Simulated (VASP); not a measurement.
These are PBE GGA, VASP's PBE PAW potentials (set 64) (plane waves; VASP) values and carry that method's errors.

VASP input:

**INCAR**
```
SYSTEM=LiCl
PREC=Accurate; ENCUT=600; LREAL=.FALSE.
LASPH=.TRUE.
EDIFF=1E-7; NELM=100; ALGO=Normal
ISMEAR=0; SIGMA=0.05
GGA=PE
ISIF=2
LWAVE=.FALSE.; LCHARG=.FALSE.
```

File POSCAR:
```
LiCl
1.0
  0.0000000000   2.5700000000   2.5700000000
  2.5700000000   0.0000000000   2.5700000000
  2.5700000000   2.5700000000   0.0000000000
Li Cl
1 1
Direct
  0.0097276265  -0.0097276265   0.0097276265
  0.5000000000   0.5000000000   0.5000000000
```

### KPOINTS
```
Automatic mesh
0
Gamma
8 8 8
0 0 0
```

POTCAR, in this order: Li_sv Cl (PBE.64 set). Program: vasp_std.

**Question.** Predict the energy per atom (σ→0), band gap (on the k-mesh).

**Answer.** 
The energy per atom (σ→0) is -3.693 eV/atom and the band gap (on the k-mesh) comes out as 6.30 eV.

OSZICAR:
```
...
DAV:   8    -0.738496257665E+01   -0.42663E-02   -0.89994E-03  1142   0.828E-01    0.143E-01
DAV:   9    -0.738495243536E+01    0.10141E-04   -0.32563E-04  1372   0.165E-01    0.443E-02
DAV:  10    -0.738502834897E+01   -0.75914E-04   -0.11274E-04  1163   0.963E-02    0.238E-02
DAV:  11    -0.738503066530E+01   -0.23163E-05   -0.69024E-06  1582   0.236E-02    0.475E-03
DAV:  12    -0.738503116097E+01   -0.49568E-06   -0.34044E-07  1213   0.521E-03    0.423E-03
DAV:  13    -0.738503096491E+01    0.19606E-06   -0.20276E-07  1209   0.352E-03    0.279E-04
DAV:  14    -0.738503102573E+01   -0.60812E-07   -0.71286E-09   585   0.813E-04
   1 F= -.73850310E+01 E0= -.73850310E+01  d E =-.138959E-19
```

The compound is LiCl in the rock salt structure. This cell was strained or had an atom moved on purpose.
